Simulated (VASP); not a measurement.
A cell of GaFe3 (space group Pm-3m) near equilibrium:

```
Fe3Ga
1.0
    3.63577     0.00000     0.00000
    0.00000     3.63577     0.00000
    0.00000     0.00000     3.63577
Ga Fe
1 3
Direct
  0.00000   0.00000   0.00000
  0.00000   0.50000   0.50000
  0.50000   0.00000   0.50000
  0.50000   0.50000   0.00000
```

Method: r2SCAN meta-GGA, VASP's PBE PAW potentials (set 64) (plane waves; VASP).

The run has a spin-polarised start.

```
run               ΔE (meV/atom)   σxx   σyy   σzz  largest shear (GPa)  largest force (eV/Å)  moment (μB)
----------------  -------------  ----  ----  ----  -------------------  --------------------  -----------
as it is                    0.0  0.65  0.65  0.65                 0.00                 0.000         7.25
after one change            8.0  5.91  6.75  6.75                 0.00                 0.000         7.18
```
Stress is in GPa, positive when the cell is compressed.

Question: Which change was made?
A. atom 2 (Fe) moved by -0.100 Å along z
B. biaxial strain of -1.5 % in the yz plane
C. isotropic strain of +3.0 %
D. atom 2 (Fe) moved by -0.100 Å along y

Answer: B, biaxial strain of -1.5 % in the yz plane

The structure comes from a computed database's GaFe3 entry (Pm-3m); how it stands against other phases isn't given here.
